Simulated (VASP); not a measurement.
All values below come from LDA (Ceperley-Alder, Perdew-Zunger), VASP's LDA PAW potentials (set 64) (plane waves; VASP).

VASP input:

**POSCAR**
```
PtTe2
1
    2.0135045133    -3.4874917420    -0.0000000000
    2.0135045133     3.4874917420     0.0000000000
   -0.0000000000     0.0000000000     5.0645693773
Te Pt
2 1
Direct
  0.3333330000   0.6666670000   0.2640778437
  0.6666670000   0.3333330000   0.7359221563
  0.0000000000   0.0000000000   0.0000000000
```

### INCAR
```
# general
SYSTEM  = PtTe2
PREC    = Accurate
ENCUT   = 500   # plane-wave cut-off (eV)
LREAL   = F   # projection in real space or not
LASPH   = T   # aspherical one-centre terms

# electronic loop
EDIFF   = 1E-6   # SCF stop (eV)
NELM    = 100   # most electronic steps
ALGO    = Normal   # blocked Davidson
LMAXMIX = 6

# smearing
ISMEAR  = 1   # Methfessel-Paxton
SIGMA   = 0.1   # width (eV)

# ions
IBRION  = 2
NSW     = 40
ISIF    = 3
EDIFFG  = -0.02   # ionic stop

# output
LWAVE   = F
LCHARG  = F
```

### KPOINTS
```
Regular mesh
0
Gamma
  9 9 6
```

POTCAR, in this order: Te Pt (LDA.64 set). Program: vasp_std.

The run wrote:

**OUTCAR**
```
 ion  position               nearest neighbor table
   1  0.333  0.667  0.264-   3 2.68   3 2.68   3 2.68   2 3.33   2 3.33   2 3.33   2 3.54   2 3.54
                             2 3.54
   2  0.667  0.333  0.736-   3 2.68   3 2.68   3 2.68   1 3.33   1 3.33   1 3.33   1 3.54   1 3.54
                             1 3.54
   3  0.000  0.000  0.000-   1 2.68   2 2.68   2 2.68   1 2.68   2 2.68   1 2.68
  LATTYP: Found a hexagonal cell.
 ALAT       =     4.0270087007
 C/A-ratio  =     1.2576504681
 Subroutine PRICEL returns:
 Original cell was already a primitive cell.
 Subroutine GETGRP returns: Found 12 space group operations
The static configuration has the point symmetry D_3d.
The dynamic configuration has the point symmetry D_3d.
 Subroutine INISYM returns: Found 12 space group operations
 Subroutine IBZKPT returns following result:
 Found     62 irreducible k-points:

 Following reciprocal coordinates:
            Coordinates               Weight
  0.000000  0.000000  0.000000      1.000000
  0.111111  0.000000  0.000000      6.000000
  0.222222 -0.000000  0.000000      6.000000
  0.333333  0.000000  0.000000      6.000000
  0.444444 -0.000000  0.000000      6.000000
  0.111111  0.111111  0.000000      6.000000
  0.222222  0.111111  0.000000     12.000000
  0.333333  0.111111  0.000000     12.000000
  0.444444  0.111111  0.000000      6.000000
  0.222222  0.222222  0.000000      6.000000
  0.333333  0.222222  0.000000     12.000000
  0.333333  0.333333  0.000000      2.000000
  0.000000  0.000000  0.166667      2.000000
  0.111111  0.000000  0.166667      6.000000
  0.000000  0.111111  0.166667      6.000000
  0.222222 -0.000000  0.166667      6.000000
 -0.000000  0.222222  0.166667      6.000000
  0.333333  0.000000  0.166667      6.000000
  0.000000  0.333333  0.166667      6.000000
  0.444444 -0.000000  0.166667      6.000000
...
```

OSZICAR:
```
       N       E                     dE             d eps       ncg     rms          rms(c)
DAV:   1     0.104827883614E+03    0.10483E+03   -0.92857E+03  1876   0.121E+03
DAV:   2    -0.124861146491E+02   -0.11731E+03   -0.11479E+03  2393   0.215E+02
DAV:   3    -0.167819861570E+02   -0.42959E+01   -0.42275E+01  2273   0.442E+01
DAV:   4    -0.168367308883E+02   -0.54745E-01   -0.54700E-01  2472   0.541E+00
DAV:   5    -0.168375140752E+02   -0.78319E-03   -0.78318E-03  2357   0.539E-01    0.140E+01
DAV:   6    -0.165328942187E+02    0.30462E+00   -0.23070E+00  1923   0.140E+01    0.899E+00
DAV:   7    -0.164258732755E+02    0.10702E+00   -0.60942E-01  1895   0.798E+00    0.382E+00
DAV:   8    -0.163927303038E+02    0.33143E-01   -0.79636E-02  2042   0.249E+00    0.961E-01
DAV:   9    -0.163906684093E+02    0.20619E-02   -0.91299E-03  2098   0.841E-01    0.502E-01
DAV:  10    -0.163905742025E+02    0.94207E-04   -0.14491E-03  2161   0.279E-01    0.101E-01
DAV:  11    -0.163905321437E+02    0.42059E-04   -0.28568E-04  2035   0.144E-01    0.354E-02
DAV:  12    -0.163905345919E+02   -0.24481E-05   -0.16794E-05  2203   0.295E-02    0.367E-02
DAV:  13    -0.163905330048E+02    0.15871E-05   -0.26603E-06  1462   0.122E-02    0.871E-03
DAV:  14    -0.163905323912E+02    0.61354E-06   -0.27015E-06  1251   0.144E-02
   1 F= -.16390532E+02 E0= -.16390760E+02  d E =-.163905E+02
       N       E                     dE             d eps       ncg     rms          rms(c)
DAV:   1    -0.163908741629E+02   -0.34116E-03   -0.15309E-02  1902   0.872E-01    0.117E-01
DAV:   2    -0.163907290883E+02    0.14507E-03   -0.55714E-04  2147   0.181E-01    0.527E-02
DAV:   3    -0.163906963268E+02    0.32761E-04   -0.58317E-05  2224   0.638E-02    0.268E-02
DAV:   4    -0.163906856505E+02    0.10676E-04   -0.24504E-05  2140   0.374E-02    0.174E-02
DAV:   5    -0.163906850323E+02    0.61817E-06   -0.33120E-06  1741   0.152E-02
   2 F= -.16390685E+02 E0= -.16390911E+02  d E =-.152641E-03
       N       E                     dE             d eps       ncg     rms          rms(c)
DAV:   1    -0.163909257634E+02   -0.24011E-03   -0.15429E-02  1902   0.875E-01    0.118E-01
DAV:   2    -0.163907804818E+02    0.14528E-03   -0.56042E-04  2161   0.181E-01    0.533E-02
DAV:   3    -0.163907477558E+02    0.32726E-04   -0.58122E-05  2210   0.634E-02    0.272E-02
DAV:   4    -0.163907371108E+02    0.10645E-04   -0.24424E-05  2140   0.373E-02    0.175E-02
DAV:   5    -0.163907364993E+02    0.61155E-06   -0.33724E-06  1763   0.154E-02
   3 F= -.16390736E+02 E0= -.16390960E+02  d E =-.204108E-03
       N       E                     dE             d eps       ncg     rms          rms(c)
DAV:   1    -0.163916583830E+02   -0.92127E-03   -0.19156E-02  1860   0.118E+00    0.186E-01
DAV:   2    -0.163909554473E+02    0.70294E-03   -0.48896E-03  1888   0.710E-01    0.126E-01
DAV:   3    -0.163908036891E+02    0.15176E-03   -0.43668E-04  1979   0.218E-01    0.383E-02
DAV:   4    -0.163907760619E+02    0.27627E-04   -0.11434E-04  2014   0.603E-02    0.201E-02
DAV:   5    -0.163907721529E+02    0.39091E-05   -0.15418E-05  2252   0.329E-02    0.277E-02
DAV:   6    -0.163907725051E+02   -0.35230E-06   -0.10330E-06  1035   0.983E-03
   4 F= -.16390773E+02 E0= -.16390984E+02  d E =-.360059E-04
```

File OUTCAR:
```
------------------------ aborting loop because EDIFF is reached ----------------------------------------
  FORCE on cell =-STRESS in cart. coord.  units (eV):
  Direction    XX          YY          ZZ          XY          YZ          ZX
  --------------------------------------------------------------------------------------
  Total       -0.0139641     -0.0139641     -0.0250774      0.0000000      0.0000000      0.0000000
  in kB       -0.3138868     -0.3138868     -0.5636937      0.0000000      0.0000000      0.0000000
  external PRESSURE =      -0.3971558 kB  Pullay stress =       0.0000000 kB
  volume of cell :       71.28
      direct lattice vectors                 reciprocal lattice vectors
     2.011155036 -3.483422330 -0.000000000     0.248613355 -0.143537003 -0.000000000
     2.011155036  3.483422330 -0.000000000     0.248613355  0.143537003  0.000000000
    -0.000000000 -0.000000000  5.087084784     0.000000000  0.000000000  0.196576240
  FREE ENERGIE OF THE ION-ELECTRON SYSTEM (eV)
  ---------------------------------------------------
  free  energy   TOTEN  =       -16.3907725051 eV

  energy  without entropy=      -16.3914069186  energy(sigma->0) =      -16.39098398

 reached required accuracy - stopping structural energy minimisation
```
(Selected blocks of OUTCAR.)

**CONTCAR**
```
PtTe2
   1.00000000000000
     2.0111550362920778   -3.4834223297700908   -0.0000000000000000
     2.0111550362920778    3.4834223297700908   -0.0000000000000000
    -0.0000000000000000   -0.0000000000000000    5.0870847844640652
  Te              Pt
     2     1
Direct
     0.3333330000000032    0.6666669999999968    0.2637578488300019
     0.6666669999999968    0.3333330000000032    0.7362421511699980
     0.0000000000000000    1.0000000000000000    0.0000000000000000
```

File OUTCAR:
```
 val. band max:        8.9102768950   @ k =   0.0000   0.3333   0.1667

 cond. band min:       8.9836329628   @ k =   0.4444   0.1111   0.0000


 Fermi energy:         8.9776044514

 k-point     1 :       0.0000    0.0000    0.0000
  band No.  band energies     occupation
      1      -5.2996      2.00000
      2      -1.6243      2.00000
      3       2.0795      2.00000
      4       3.1244      2.00000
      5       3.1244      2.00000
      6       5.1525      2.00000
      7       5.1525      2.00000
      8       6.2802      2.00000
      9       8.4731      2.00000
     10       8.4732      2.00000
     11       9.8468     -0.00000
     12       9.8468     -0.00000
     13      10.6183     -0.00000
     14      11.4702      0.00000
     15      13.2466      0.00000

 k-point     2 :       0.1111    0.0000    0.0000
  band No.  band energies     occupation
      1      -5.1634      2.00000
      2      -1.7159      2.00000
      3       2.2367      2.00000
      4       3.1983      2.00000
      5       3.2493      2.00000
      6       5.0315      2.00000
      7       5.0891      2.00000
      8       6.1040      2.00000
      9       7.6073      2.00000
     10       8.0271      2.00000
     11       9.1431     -0.04108
     12      10.2330     -0.00000
     13      10.8931     -0.00000
     14      12.3486      0.00000
     15      13.7276      0.00000

 k-point     3 :       0.2222   -0.0000    0.0000
  band No.  band energies     occupation
      1      -4.7708      2.00000
      2      -1.9598      2.00000
      3       2.6783      2.00000
      4       3.3985      2.00000
      5       3.5405      2.00000
      6       4.4757      2.00000
      7       4.9619      2.00000
      8       5.6127      2.00000
      9       6.7714      2.00000
     10       7.2354      2.00000
     11       8.1212      2.00000
     12      10.7021     -0.00000
     13      10.8512     -0.00000
     14      12.8200      0.00000
     15      14.1818      0.00000
...
```

Unless said otherwise, spin-orbit coupling is left out, though it shifts the bands of the heavy elements here.

The compound is PtTe2 in the 1T layered structure. This run relaxes it. Symmetry was kept, so distortions that lower it aren't found.
